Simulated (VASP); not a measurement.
Method: revPBE GGA, VASP's PBE PAW potentials (set 64) (plane waves; VASP).

VASP input:

File POSCAR:
```
VBiO4
1
   -2.5451760000     2.5451760000     5.7601290000
    2.5451760000    -2.5451760000     5.7601290000
    2.5451760000     2.5451760000    -5.7601290000
V Bi O
2 2 8
Direct
  0.5000000000   0.5000000000   0.0000000000
  0.2500000000   0.7500000000   0.5000000000
  0.0000000000   0.0000000000   0.0000000000
  0.7500000000   0.2500000000   0.5000000000
  0.1708500000   0.5619000000   0.8910100000
  0.3119000000   0.9208900000   0.8910500000
  0.6708900000   0.2798400000   0.1089900000
  0.0298400000   0.4208500000   0.1089500000
  0.5791500000   0.6881000000   0.6089900000
  0.4381000000   0.3291100000   0.6089500000
  0.0791100000   0.9701600000   0.3910100000
  0.7201600000   0.8291500000   0.3910500000
```

File KPOINTS:
```
Automatic mesh
0
Gamma
4 4 4
0.5 0.5 0.5
```

INCAR:
```
SYSTEM = VBiO4
PREC = Accurate; ENCUT = 400; LREAL = .False.
LASPH = .True.
EDIFF = 1E-6; NELM = 100; ALGO = Normal
LMAXMIX = 4
ISMEAR = -1; SIGMA = 0.02
GGA = RE
ISIF = 2
LWAVE = .False.; LCHARG = .False.
```

POTCAR, in this order: V_sv Bi_d O (PBE.64 set). Program: vasp_std.

The resulting files:

### OUTCAR
```
 ion  position               nearest neighbor table
   1  0.500  0.500  0.000-   5 1.72   7 1.72  10 1.72  12 1.72
   2  0.250  0.750  0.500-   9 1.72   8 1.72   6 1.72  11 1.72
   3  0.000  0.000  0.000-  10 2.41   5 2.41   7 2.41  12 2.41   9 2.45   6 2.45  11 2.45   8 2.45
                             4 3.84   4 3.84   4 3.84   4 3.84
   4  0.750  0.250  0.500-   8 2.41   9 2.41  11 2.41   6 2.41   5 2.45   7 2.45  12 2.45  10 2.45
                             3 3.84   3 3.84   3 3.84   3 3.84
   5  0.171  0.562  0.891-   1 1.72   3 2.41   4 2.45
   6  0.312  0.921  0.891-   2 1.72   4 2.41   3 2.45
   7  0.671  0.280  0.109-   1 1.72   3 2.41   4 2.45
   8  0.030  0.421  0.109-   2 1.72   4 2.41   3 2.45
   9  0.579  0.688  0.609-   2 1.72   4 2.41   3 2.45
  10  0.438  0.329  0.609-   1 1.72   3 2.41   4 2.45
  11  0.079  0.970  0.391-   2 1.72   4 2.41   3 2.45
  12  0.720  0.829  0.391-   1 1.72   3 2.41   4 2.45
  LATTYP: Found a body centered tetragonal cell.
 ALAT       =     5.0903520000
 C/A-ratio  =     2.2631554753
 Subroutine PRICEL returns:
 Original cell was already a primitive cell.
 Subroutine GETGRP returns: Found  8 space group operations
The static configuration has the point symmetry S_4 .
 The point group associated with its full space group is C_4h.
The dynamic configuration has the point symmetry S_4 .
 Subroutine INISYM returns: Found  8 space group operations
 Subroutine IBZKPT returns following result:
 Found     12 irreducible k-points:

 Following reciprocal coordinates:
            Coordinates               Weight
  0.125000  0.125000  0.125000      8.000000
  0.375000  0.125000  0.125000      8.000000
 -0.125000  0.125000  0.125000      4.000000
  0.375000  0.375000  0.125000      4.000000
 -0.375000  0.375000  0.125000      4.000000
  0.375000 -0.375000  0.125000      4.000000
 -0.125000  0.375000  0.125000      8.000000
 -0.375000 -0.375000  0.125000      8.000000
 -0.125000 -0.375000  0.125000      8.000000
 -0.125000 -0.125000  0.125000      2.000000
...
```

OSZICAR:
```
       N       E                     dE             d eps       ncg     rms          rms(c)
DAV:   1     0.140801477843E+04    0.14080E+04   -0.48355E+04  1504   0.167E+03
DAV:   2     0.132940141330E+03   -0.12751E+04   -0.12212E+04  1610   0.540E+02
DAV:   3    -0.953329335926E+02   -0.22827E+03   -0.21798E+03  1774   0.224E+02
DAV:   4    -0.109606387313E+03   -0.14273E+02   -0.14193E+02  1652   0.613E+01
DAV:   5    -0.110296054563E+03   -0.68967E+00   -0.68860E+00  2128   0.133E+01    0.711E+01
DAV:   6    -0.962978272096E+02    0.13998E+02   -0.23815E+02  2230   0.104E+02    0.417E+01
DAV:   7    -0.894551374968E+02    0.68427E+01   -0.16485E+02  1942   0.101E+02    0.319E+01
DAV:   8    -0.878629391673E+02    0.15922E+01   -0.27866E+01  1964   0.221E+01    0.204E+01
DAV:   9    -0.847555941068E+02    0.31073E+01   -0.85126E+00  2074   0.181E+01    0.341E+00
DAV:  10    -0.847747841307E+02   -0.19190E-01   -0.85522E-01  2008   0.474E+00    0.264E+00
DAV:  11    -0.848392521639E+02   -0.64468E-01   -0.40191E-01  1832   0.540E+00    0.387E+00
DAV:  12    -0.847648649021E+02    0.74387E-01   -0.18983E-01  1712   0.390E+00    0.302E-01
DAV:  13    -0.847650727283E+02   -0.20783E-03   -0.10729E-02  2064   0.594E-01    0.240E-01
DAV:  14    -0.847652914483E+02   -0.21872E-03   -0.12370E-03  1790   0.248E-01    0.145E-01
DAV:  15    -0.847652217651E+02    0.69683E-04   -0.48757E-04  1700   0.210E-01    0.386E-02
DAV:  16    -0.847652182935E+02    0.34716E-05   -0.58748E-05  1668   0.450E-02    0.126E-02
DAV:  17    -0.847652166731E+02    0.16204E-05   -0.10669E-05  1738   0.273E-02    0.119E-02
DAV:  18    -0.847652160358E+02    0.63730E-06   -0.22321E-06  1278   0.103E-02
   1 F= -.84765216E+02 E0= -.84765216E+02  d E =-.302640E-11
```

**OUTCAR**
```
------------------------ aborting loop because EDIFF is reached ----------------------------------------
  FORCE on cell =-STRESS in cart. coord.  units (eV):
  Direction    XX          YY          ZZ          XY          YZ          ZX
  --------------------------------------------------------------------------------------
  Total        5.6345714      5.6345714      5.4123237      0.0000004      0.0000000      0.0000000
  in kB       60.4844348     60.4844348     58.0987125      0.0000046      0.0000000      0.0000000
  external PRESSURE =      59.6891940 kB  Pullay stress =       0.0000000 kB
  volume of cell :      149.25
      direct lattice vectors                 reciprocal lattice vectors
    -2.545176000  2.545176000  5.760129000     0.000000000  0.196450069  0.086803612
     2.545176000 -2.545176000  5.760129000     0.196450069  0.000000000  0.086803612
     2.545176000  2.545176000 -5.760129000     0.196450069  0.196450069  0.000000000
 POSITION                                       TOTAL-FORCE (eV/Angst)
 -----------------------------------------------------------------------------------
      0.00000      0.00000      5.76013        -0.000000      0.000000      0.000000
      2.54518     -0.00000      2.88006        -0.000000      0.000000      0.000000
      0.00000      0.00000      0.00000        -0.000000      0.000000      0.000000
     -0.00000      2.54518      2.88006        -0.000000      0.000000      0.000000
      3.26307      1.27249     -0.91160         0.120709     -0.217728     -0.225124
      3.81787      0.71789      1.96847         0.217728      0.120709     -0.225124
     -0.71789      1.27269      4.84853        -0.120709      0.217728     -0.225124
      1.27249     -0.71789      1.96847        -0.217728     -0.120709     -0.225124
      1.82728      1.27269      3.79166        -0.120709      0.217728      0.225124
      1.27249      1.82728      0.91160        -0.217728     -0.120709      0.225124
      3.26307     -1.27269      3.79166         0.120709     -0.217728      0.225124
      1.27269      0.71789      6.67173         0.217728      0.120709      0.225124
 -----------------------------------------------------------------------------------
    total drift:                                0.000000     -0.000000      0.000000
  FREE ENERGIE OF THE ION-ELECTRON SYSTEM (eV)
  ---------------------------------------------------
  free  energy   TOTEN  =       -84.7652160358 eV

  energy  without entropy=      -84.7652160358  energy(sigma->0) =      -84.76521604
```
(Selected blocks of OUTCAR.)

OUTCAR:
```
 val. band max:        5.1611469141   @ k =   0.3750  -0.3750   0.1250

 cond. band min:       7.3710603352   @ k =  -0.1250   0.3750   0.1250


 Fermi energy:         5.6481491228

 k-point     1 :       0.1250    0.1250    0.1250
  band No.  band energies     occupation
      1     -59.2194      2.00000
      2     -59.2189      2.00000
      3     -33.1349      2.00000
      4     -33.1347      2.00000
      5     -33.1327      2.00000
      6     -33.1323      2.00000
      7     -33.1087      2.00000
      8     -33.1009      2.00000
      9     -16.8744      2.00000
     10     -16.8439      2.00000
     11     -16.8231      2.00000
     12     -16.8079      2.00000
     13     -16.7939      2.00000
     14     -16.7894      2.00000
     15     -16.7805      2.00000
     16     -16.7753      2.00000
     17     -16.7691      2.00000
     18     -16.7458      2.00000
     19     -12.8297      2.00000
     20     -11.9769      2.00000
     21     -11.8271      2.00000
     22     -11.7995      2.00000
     23     -11.5882      2.00000
     24     -11.5690      2.00000
     25     -11.4951      2.00000
     26     -11.3445      2.00000
     27      -4.4572      2.00000
     28      -3.8023      2.00000
     29      -0.0517      2.00000
     30       0.0403      2.00000
     31       0.3953      2.00000
     32       0.6233      2.00000
     33       1.1222      2.00000
     34       1.4048      2.00000
     35       1.7158      2.00000
     36       1.7812      2.00000
     37       1.9012      2.00000
     38       1.9924      2.00000
     39       2.0886      2.00000
     40       2.1621      2.00000
     41       2.2515      2.00000
     42       2.6325      2.00000
     43       2.6841      2.00000
     44       3.0724      2.00000
     45       3.3438      2.00000
     46       3.5773      2.00000
     47       3.6762      2.00000
     48       4.0272      2.00000
     49       4.0518      2.00000
     50       4.2105      2.00000
     51       4.5121      2.00000
...
```

At this cut-off the stress carries a Pulay error, which pulls relaxed volumes low.  Unless said otherwise, spin-orbit coupling is left out, though it shifts the bands of the heavy elements here.

The structure is the tetragonal (I4_1/a) form of BiVO4 from a computed database, with its cell scaled; how it stands against other phases isn't given here. The cell was not relaxed at this level and is compressed, at a computed pressure of about 60 kbar, so the gap and forces belong to this compressed cell. The k-mesh is coarse (spacing up to 0.44 per Å, 2π included), so the numbers may not be converged in it. The run is one of a series of settings (KPOINTS 4×4×4 Γ-centred mesh shifted by (0.5, 0.5, 0.5) against the base run), some of them coarse on purpose. The run is not spin-polarised, so no magnetic state was tried.
